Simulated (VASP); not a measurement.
VASP runs on NaF (rock salt) share one base input (PBE GGA, plane waves, VASP's PBE PAW potentials (set 64)) and change the settings named in each case.

INCAR:
```
SYSTEM=NaF
PREC=Accurate; ENCUT=520; LREAL=.False.
LASPH=.True.
EDIFF=1E-6; NELM=100; ALGO=Normal
ISMEAR=0; SIGMA=0.05
GGA=PE
ISIF=2
LWAVE=.False.; LCHARG=.False.
```

### POSCAR
```
NaF
3.2831030
  0.0000000000   0.7137010322   0.7004504580
  0.7251511756   0.0000000000   0.7004504580
  0.7251511756   0.7137010322   0.0000000000
Na F
1 1
Cartesian
  0.0000000000   0.0000000000   0.0000000000
  0.7454060982   0.7137010322   0.7004504580
```

**KPOINTS**
```
Automatic mesh
0
Gamma
9 9 9
0 0 0
```

POTCAR, in this order: Na_pv F (PBE.64 set). Program: vasp_std.

| change | E(σ→0) (eV/atom) | irreducible k-points |
|---|---|---|
| base run | -4.2808 | 125 |
| KGAMMA = .FALSE., KSPACING = 0.16, KPOINTS file removed | -4.2808 | 512 |
| KGAMMA = .TRUE., KSPACING = 0.8, KPOINTS file removed | -4.2781 | 8 |
| KGAMMA = .FALSE., KSPACING = 0.6, KPOINTS file removed | -4.2808 | 32 |
| KGAMMA = .FALSE., KSPACING = 0.5, KPOINTS file removed | -4.2808 | 27 |
| KGAMMA = .TRUE., KSPACING = 0.35, KPOINTS file removed | -4.2808 | 64 |

Left out are runs that ran out of time, are held back, or changed the cell or the kind of run, fixed moments of cells without a moment, rows past the twelfth, gaps on odd meshes, pressures of charged cells and columns that move by less than the noise.

The compound is NaF in the rock salt structure. The cell was not relaxed at this level, it is distorted from the ideal structure.
